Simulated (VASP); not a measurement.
YN (rock salt) relaxed at rising pressure, in one space group throughout; other phases were not tried. The pressures are those reached. These are LDA (Ceperley-Alder, Perdew-Zunger), VASP's LDA PAW potentials (set 64) (plane waves; VASP 6.6.1) values and carry that method's errors.

```json
[
 {"P (GPa)": "-0.19", "V (Å³/atom)": "14.018", "k-mesh": "13×13×13"},
 {"P (GPa)": "4.97", "V (Å³/atom)": "13.646", "k-mesh": "13×13×13"},
 {"P (GPa)": "9.99", "V (Å³/atom)": "13.327", "k-mesh": "13×13×13"},
 {"P (GPa)": "20.00", "V (Å³/atom)": "12.784", "k-mesh": "13×13×13"},
 {"P (GPa)": "29.98", "V (Å³/atom)": "12.335", "k-mesh": "14×14×14"}
]
```

A change of mesh leaves a small step in the series.

**Question.** Fit an equation of state and predict the volume at 44.93 GPa.

**Answer.** Least squares on the third-order Birch-Murnaghan form, P = (3B0/2)(y⁷ − y⁵)[1 + (3/4)(B′ − 4)(y² − 1)] with y = (V0/V)^(1/3), gives V0 = 14.004 Å³/atom, B0 = 182 GPa and B′ = 4.1, and so 11.779 Å³/atom. The run gave 11.778 Å³/atom, -0.0 % from the fit.

Pressures at which the relaxation failed are left out.

The compound is YN in the rock salt structure.
